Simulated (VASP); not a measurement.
# A VASP study of TaTeI (PBE + D3(BJ)): structure first, properties next

Aim: relax TaTeI, then compute properties on the relaxed cell. The steps: rough relaxation of the start cell, relaxing cell and atoms (PBE + D3(BJ)), density, ELF and potential (PBE + D3(BJ)), band structure (PBE + D3(BJ)), density of states (PBE + D3(BJ)), bands along the symmetry lines (PBE + D3(BJ) + SOC), volume scan with PBE + D3(BJ), fit for PBE + D3(BJ) and a single point (PBE + D3(BJ)) with a changed input. The cell is invented: other elements were put on sites of a known structure type. It may not be a known or stable phase.

Program: VASP 6.6.1. Level of theory: PBE with D3(BJ); plane waves and PAW (Ta_pv, Te, I), in the first sound run; inputs show where later runs differ. Results are calculated unless marked as measured.

## (1) The starting structure

Before any relaxation, the start is as follows. Symmetry: P-6m2, No. 187, hexagonal system. Conventional cell: a = 4.767 Å, b = 4.767 Å, c = 4.587 Å, α = 90.00°, β = 90.00°, γ = 120.00°. Nearest to Ta lie 6 Te at 3.58 Å and 6 I at 3.58 Å. Nearest to Te lie 3 I at 2.75 Å and 6 Ta at 3.58 Å. Nearest to I lie 3 Te at 2.75 Å and 6 Ta at 3.58 Å. Farther neighbours and most contacts between anions are not listed.

As a file:

```xyz
3
Lattice="4.7671 0.0000 0.0000 -2.3835 4.1284 0.0000 0.0000 0.0000 4.5870" Properties=species:S:1:pos:R:3 pbc="T T T"
Ta    0.0000    0.0000    0.0000
Te    2.3835    1.3761    2.2935
I     0.0000    2.7523    2.2935
```

## (2) Rough relaxation of the start cell

The start is only an estimate, so a cheap relaxation brings it near a minimum before any careful run. PBE, the usual starting point, adds the gradient of the density. A dispersion term adds the long-range attraction that semilocal functionals lack. D3 with Becke-Johnson damping keeps a finite attraction at short range.

File INCAR:

```
SYSTEM = TaTeI
PREC = Normal
ENCUT = 400
EDIFF = 1E-05
NELM = 60
ISMEAR = 0
SIGMA = 0.05
LREAL = .FALSE.
ALGO = Fast
GGA = PE
IVDW = 12
NBANDS = 18
LORBIT = 11
LWAVE = .FALSE.
LCHARG = .FALSE.
IBRION = 2
NSW = 40
ISIF = 3
EDIFFG = -0.04
```

File POSCAR:

```
TaTeI
1.0
    4.7670806500      0.0000000000      0.0000000000
   -2.3835403300      4.1284129500      0.0000000000
    0.0000000000      0.0000000000      4.5870248700
Ta Te I
1 1 1
Direct
    0.0000000000      0.0000000000      0.0000000000
    0.6666666700      0.3333333300      0.5000000000
    0.3333333300      0.6666666700      0.5000000000
```

File KPOINTS:

```
Automatic mesh
0
Gamma
4 4 4
0 0 0
```

The projector-augmented-wave data sets are Ta_pv, Te and I (PBE family, release 64).

The run is started by

```console
> mpirun -np 1 vasp_std
```

Log:

```text
[banner, memory and clock lines left out]
running    1 mpi-ranks, on    1 nodes
 distrk:  each k-point on    1 cores,    1 groups
 distr:  one band on    1 cores,    1 groups

 POSCAR found type information on POSCAR TaTeI
 POSCAR found :  3 types and       3 ions
 LDA part: xc-table for (Slater+PW92), standard interpolation
 POSCAR, INCAR and KPOINTS ok, starting setup
 FFT: planning ... GRIDC
 FFT: planning ... GRID_SOFT
 FFT: planning ... GRID
 WAVECAR not read
 entering main loop
       N       E                     dE             d eps       ncg     rms          rms(c)
DAV:   1     0.971069136140E+02    0.97107E+02   -0.10026E+04   496   0.930E+02
DAV:   2    -0.453021731374E+01   -0.10164E+03   -0.10000E+03   568   0.200E+02
DAV:   3    -0.102284147565E+02   -0.56982E+01   -0.55604E+01   522   0.418E+01
DAV:   4    -0.103972556411E+02   -0.16884E+00   -0.16549E+00   600   0.693E+00
DAV:   5    -0.104008187329E+02   -0.35631E-02   -0.35541E-02   506   0.908E-01    0.221E+01
RMM:   6    -0.981730559581E+01    0.58351E+00   -0.49758E+00   436   0.909E+00    0.914E+00
RMM:   7    -0.938413185523E+01    0.43317E+00   -0.78792E-01   432   0.451E+00    0.807E+00
RMM:   8    -0.932072329626E+01    0.63409E-01   -0.21318E-01   441   0.253E+00    0.131E+00
RMM:   9    -0.932231492245E+01   -0.15916E-02   -0.40183E-02   469   0.771E-01    0.424E-01
RMM:  10    -0.932099041892E+01    0.13245E-02   -0.46965E-03   445   0.393E-01    0.336E-01
RMM:  11    -0.932096403931E+01    0.26380E-04   -0.13520E-03   461   0.188E-01    0.501E-02
RMM:  12    -0.932095821801E+01    0.58213E-05   -0.38895E-04   449   0.110E-01    0.363E-02
RMM:  13    -0.932095382014E+01    0.43979E-05   -0.85506E-05   378   0.481E-02
   1 F= -.10614182E+02 E0= -.10610302E+02  d E =-.106142E+02
 curvature:   0.00 expect dE= 0.000E+00 dE for cont linesearch  0.000E+00
 trial: gam= 0.00000 g(F)=  0.584E-43 g(S)=  0.238E+01 ort = 0.000E+00 (trialstep = 0.100E+01)
 search vector abs. value=  0.238E+01
 bond charge predicted
       N       E                     dE             d eps       ncg     rms          rms(c)
DAV:   1    -0.150765680269E+02   -0.57556E+01   -0.23494E+02   432   0.955E+01    0.160E+01
RMM:   2    -0.127783794846E+02    0.22982E+01   -0.73280E+00   438   0.172E+01    0.666E+00
RMM:   3    -0.116054519832E+02    0.11729E+01   -0.15250E+00   433   0.742E+00    0.421E+00
RMM:   4    -0.112749444386E+02    0.33051E+00   -0.81701E-01   437   0.494E+00    0.143E+00
RMM:   5    -0.112629962899E+02    0.11948E-01   -0.12072E-01   438   0.207E+00    0.107E+00
RMM:   6    -0.112538404156E+02    0.91559E-02   -0.55271E-02   457   0.118E+00    0.727E-01
RMM:   7    -0.112534139779E+02    0.42644E-03   -0.10025E-02   451   0.629E-01    0.118E-01
RMM:   8    -0.112533864409E+02    0.27537E-04   -0.23473E-03   461   0.309E-01    0.754E-02
RMM:   9    -0.112534315772E+02   -0.45136E-04   -0.50674E-04   478   0.158E-01    0.797E-02
RMM:  10    -0.112534815882E+02   -0.50011E-04   -0.15122E-04   425   0.788E-02    0.187E-01
RMM:  11    -0.112534428831E+02    0.38705E-04   -0.48692E-05   363   0.472E-02    0.213E-02
RMM:  12    -0.112534402632E+02    0.26200E-05   -0.13906E-05   292   0.222E-02
   2 F= -.12528405E+02 E0= -.12523558E+02  d E =-.191422E+01
[... from here on, the cycles between the ionic steps are left out ...]
   3 F= -.13132208E+02 E0= -.13125743E+02  d E =-.251803E+01
   4 F= -.13384467E+02 E0= -.13379074E+02  d E =-.277028E+01
   5 F= -.13374303E+02 E0= -.13367904E+02  d E =-.276012E+01
   6 F= -.13473185E+02 E0= -.13465132E+02  d E =-.285900E+01
   7 F= -.12087754E+02 E0= -.12081043E+02  d E =0.138543E+01
   8 F= -.13738136E+02 E0= -.13734748E+02  d E =-.264951E+00
   9 F= -.13754579E+02 E0= -.13751435E+02  d E =-.281394E+00
  10 F= -.13756123E+02 E0= -.13753004E+02  d E =-.282938E+00
  11 F= -.13893089E+02 E0= -.13885432E+02  d E =-.136966E+00
  12 F= -.12447054E+02 E0= -.12443406E+02  d E =0.130907E+01
  13 F= -.13986680E+02 E0= -.13983279E+02  d E =-.230558E+00
  14 F= -.13758159E+02 E0= -.13752723E+02  d E =-.203662E-02
  15 F= -.14034392E+02 E0= -.14031225E+02  d E =-.278269E+00
  16 F= -.14034487E+02 E0= -.14031256E+02  d E =-.278364E+00
  17 F= -.13980330E+02 E0= -.13975659E+02  d E =0.541568E-01
  18 F= -.14042050E+02 E0= -.14038173E+02  d E =-.756369E-02
  19 F= -.14043893E+02 E0= -.14039931E+02  d E =-.184283E-02
 trial-energy change:   -0.001843  1 .order   -0.002157   -0.015755    0.011441
 step:   0.5943(harm=  0.6124)  dis= 0.00000  next Energy=   -14.046424 (dE=-0.437E-02)
 bond charge predicted
       N       E                     dE             d eps       ncg     rms          rms(c)
DAV:   1    -0.124611646060E+02   -0.32737E-03   -0.42091E-01   458   0.481E+00    0.955E-01
RMM:   2    -0.124487550312E+02    0.12410E-01   -0.22089E-02   432   0.983E-01    0.312E-01
RMM:   3    -0.124460296917E+02    0.27253E-02   -0.52803E-03   434   0.436E-01    0.124E-01
RMM:   4    -0.124456340242E+02    0.39567E-03   -0.26307E-03   439   0.308E-01    0.964E-02
RMM:   5    -0.124456586862E+02   -0.24662E-04   -0.31386E-04   448   0.118E-01    0.768E-02
RMM:   6    -0.124456761303E+02   -0.17444E-04   -0.67313E-05   384   0.523E-02    0.348E-02
RMM:   7    -0.124456809444E+02   -0.48141E-05   -0.17909E-05   289   0.263E-02
  20 F= -.14046425E+02 E0= -.14042570E+02  d E =-.437442E-02
 curvature:  -0.31 expect dE=-0.183E-04 dE for cont linesearch -0.496E-09
 trial: gam=-0.00123 g(F)=  0.132E-43 g(S)=  0.596E-04 ort =-0.492E-05 (trialstep = 0.964E+00)
 search vector abs. value=  0.597E-04
 reached required accuracy - stopping structural energy minimisation
```

Wall time 76 s (1 MPI rank of Intel Xeon Platinum 8488C (Sapphire Rapids), shared host); peak memory 0.16 GiB.

The logs omit lines about the potential files and the build; timing stands in the text.

OUTCAR, selected parts (step 2):

```text
ion  position               nearest neighbor table
   1  0.000  0.000  0.000-   2 3.58   3 3.58   2 3.58   3 3.58   2 3.58   2 3.58   3 3.58   3 3.58
                             2 3.58   2 3.58   3 3.58   3 3.58
   2  0.667  0.333  0.500-   3 2.75   3 2.75   3 2.75   1 3.58   1 3.58   1 3.58   1 3.58   1 3.58
                             1 3.58
   3  0.333  0.667  0.500-   2 2.75   2 2.75   2 2.75   1 3.58   1 3.58   1 3.58   1 3.58   1 3.58
                             1 3.58

  LATTYP: Found a hexagonal cell.
 ALAT       =     4.7670806500
 C/A-ratio  =     0.9622293405

 Subroutine GETGRP returns: Found 12 space group operations
 (whereof 12 operations were pure point group operations)

The static configuration has the point symmetry D_3h.

 Found     12 irreducible k-points:

   k-points           NKPTS =     12   k-points in BZ     NKDIM =     12   number of bands    NBANDS=     18

   dimension x,y,z NGX =    24 NGY =   24 NGZ =   24
   dimension x,y,z NGXF=    48 NGYF=   48 NGZF=   48

   ENCUT  =  400.0 eV  29.40 Ry    5.42 a.u.   7.77  7.77  7.48*2*pi/ulx,y,z

   NELECT =      24.0000    total number of electrons

 k-points in reciprocal lattice and weights: Automatic mesh
   0.00000000  0.00000000  0.00000000       0.016
   0.25000000  0.00000000  0.00000000       0.094
   0.50000000  0.00000000  0.00000000       0.047
   0.25000000  0.25000000  0.00000000       0.094
   0.00000000  0.00000000  0.25000000       0.031
   0.25000000  0.00000000  0.25000000       0.188
   0.50000000  0.00000000  0.25000000       0.094
   0.25000000  0.25000000  0.25000000       0.188
   0.00000000  0.00000000  0.50000000       0.016
   0.25000000  0.00000000  0.50000000       0.094
   0.50000000  0.00000000  0.50000000       0.047
   0.25000000  0.25000000  0.50000000       0.094

 Edisp (eV)   -1.58305

 average (electrostatic) potential at core
       1 -35.4270       2 -86.9986       3 -89.0429

 E-fermi :   8.7099

 k-point     1 :       0.0000    0.0000    0.0000
  band No.  band energies     occupation
    ...
      7       1.7767      2.00000
      8       5.3979      2.00000
      9       5.3979      2.00000
     10       5.5891      2.00000
     11       7.8816      2.00000
     12       8.8396      0.00024
     13      10.0262      0.00000
     14      10.0262      0.00000
     15      10.2212      0.00000
     16      10.2212      0.00000
    ...

 k-point     2 :       0.2500    0.0000    0.0000
  band No.  band energies     occupation
    ...
      7       2.2775      2.00000
      8       4.4598      2.00000
      9       5.8337      2.00000
     10       6.8164      2.00000
     11       7.8671      2.00000
     12       9.4907      0.00000
     13      10.1968      0.00000
     14      10.2765      0.00000
     15      10.3119      0.00000
     16      10.7804      0.00000
    ...

 k-point     3 :       0.5000    0.0000    0.0000
  band No.  band energies     occupation
    ...
      8       6.2615      2.00000
      9       6.4565      2.00000
     10       6.9035      2.00000
     11       7.9042      2.00000
     12       8.6616      1.82786
     13       9.9528      0.00000
     14      10.1728      0.00000
     15      10.2472      0.00000
     16      11.3332      0.00000
     17      11.6756      0.00000
    ...

 Edisp (eV)   -1.60074

  Total       0.00627     0.00627    -0.06025    -0.00000     0.00000    -0.00000
  in kB       0.13621     0.13621    -1.30886    -0.00000     0.00000    -0.00000
  external pressure =       -0.35 kB  Pullay stress =        0.00 kB

  energy-cutoff  :      400.00
  volume of cell :       73.76
      direct lattice vectors                 reciprocal lattice vectors
     5.202755140 -0.000000000  0.000000000     0.192205855  0.110970102 -0.000000000
    -2.601377576  4.505718127  0.000000000     0.000000000  0.221940204  0.000000000
     0.000000000 -0.000000000  3.146275126    -0.000000000 -0.000000000  0.317836159

 POSITION                                       TOTAL-FORCE (eV/Angst)
 -----------------------------------------------------------------------------------
      0.00000      0.00000      0.00000         0.000000     -0.000000      0.000000
      2.60138      1.50191      1.57314        -0.000000     -0.000000      0.000000
     -0.00000      3.00381      1.57314        -0.000000      0.000000     -0.000000
 -----------------------------------------------------------------------------------
    total drift:                                0.000006     -0.000003     -0.000000

  FREE ENERGIE OF THE ION-ELECTRON SYSTEM (eV)
  ---------------------------------------------------
  free  energy   TOTEN  =       -14.0464247130 eV

  energy  without entropy=      -14.0387149225  energy(sigma->0) =      -14.04256982

 reached required accuracy - stopping structural energy minimisation

 total charge
# of ion       s       p       d       tot
------------------------------------------
    1        0.316   6.029   2.175   8.520
    2        1.451   1.758   0.093   3.303
    3        1.566   2.627   0.105   4.298
--------------------------------------------------
tot          3.334  10.414   2.373  16.121

[... 3 further parts left out ...]
```

The k-mesh is coarse for a metal. This relaxation is a rough one on cheap settings, only to bring the start near its minimum. After so large a change of volume the plane waves of the start cell no longer fit, so the final stress carries a basis-set error. The run keeps the 12 symmetry operations of its start, so it cannot find a distortion of lower symmetry.

Relaxation path:

```
step  energy less that of the first step (eV)  largest force (eV/Å)  pressure (GPa)  volume (Å³)
   1                                   0.0000                0.0000            1.39        90.27
   2                                  -1.9142                0.0000           -7.32        91.92
   3                                  -2.5180                0.0000           -9.71        91.29
   4                                  -2.7703                0.0000           -3.07        86.73
   5                                  -2.7601                0.0000           -9.93        90.61
   6                                  -2.8590                0.0000           -7.94        89.01
   7                                  -1.4736                0.0000           20.84        68.87
   8                                  -3.1240                0.0000           -4.44        82.79
   9                                  -3.1404                0.0000           -3.35        81.64
  10                                  -3.1419                0.0000           -2.80        81.11
  11                                  -3.2789                0.0000           -0.90        76.11
  12                                  -1.8329                0.0000           25.05        61.10
  13                                  -3.3725                0.0000            0.42        74.17
  14                                  -3.1440                0.0000            7.93        67.64
  15                                  -3.4202                0.0000            1.83        72.27
  16                                  -3.4203                0.0000            1.96        72.09
  17                                  -3.3661                0.0000           -1.10        74.52
  18                                  -3.4279                0.0000            1.05        72.71
  19                                  -3.4297                0.0000           -0.80        74.57
  20                                  -3.4322                0.0000           -0.03        73.76
```

```
     cell as run  before  after   change
           a (Å)   4.767  5.203   +9.1 %
           b (Å)   4.767  5.203   +9.1 %
           c (Å)   4.587  3.146  -31.4 %
volume (Å³/atom)   30.09  24.59  -18.3 %
```

The relaxed structure:

```xyz
3
Lattice="5.2028 0.0000 0.0000 -2.6014 4.5057 0.0000 0.0000 0.0000 3.1463" Properties=species:S:1:pos:R:3 pbc="T T T"
Ta    0.0000    0.0000    0.0000
Te    2.6014    1.5019    1.5731
I     0.0000    3.0038    1.5731
```

Numbers from this step:

```
electrons                              : 24
bands                                  : 18
irreducible k-points                   : 12
symmetry operations                    : 12
free energy (TOTEN)                    : -14.05 eV
energy at zero smearing                : -14.04 eV
Fermi energy                           : 8.710 eV
pressure                               : -0.03455 GPa
metallic, judged on the points sampled : yes
SCF cycles over all ionic steps        : 191
```

It ends with forces that vanish by symmetry and a pressure of -0.03 GPa.

(Continued in part 2 of 5.)

[Lines on the potential files, build, host, timing and source positions are cut from VASP's logs without a mark.]

[Logs are printed without paths, hosts, clocks, repeated set-up lines and the standing remarks that a program may print on its own settings, such as how far it seeks lower states.]

[Hosts, paths, dates, database ids (printed as entryN), source tags and the programs' standing remarks are cut or masked in the printed files.]

[A measured line is paired with the nearest computed mode of its activity, which favours agreement.]

[In band tables of VASP the shares of atoms and orbitals are scaled to a sum of 1 inside the atoms' spheres.]
